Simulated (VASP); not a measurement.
Consider the following.

```
CELL_PARAMETERS angstrom
     -2.76118     2.76118     4.27389
      2.76118    -2.76118     4.27389
      2.76118     2.76118    -4.27389
ATOMIC_POSITIONS crystal
  Si 0.75000 0.25000 0.50000
  Si 0.00000 0.00000 0.00000
  S  0.09908 0.12500 0.47408
  S  0.87500 0.34908 0.97408
  S  0.65092 0.62500 0.52592
  S  0.37500 0.90092 0.02592
```

All values below come from PBEsol GGA, VASP's PBE PAW potentials (set 64) (plane waves; VASP). Run with 400 eV cut-off, 7×7×7 Γ-centred mesh, Gaussian smearing of 0.010 eV, potentials Si S.

Task: What does the run give for the energy per atom (σ→0)?

Result: 
```yaml
energy per atom (σ→0): -5.492 eV/atom
```

The structure comes from a computed database's SiS2 entry (I-42d); how it stands against other phases isn't given here. It was relaxed first.
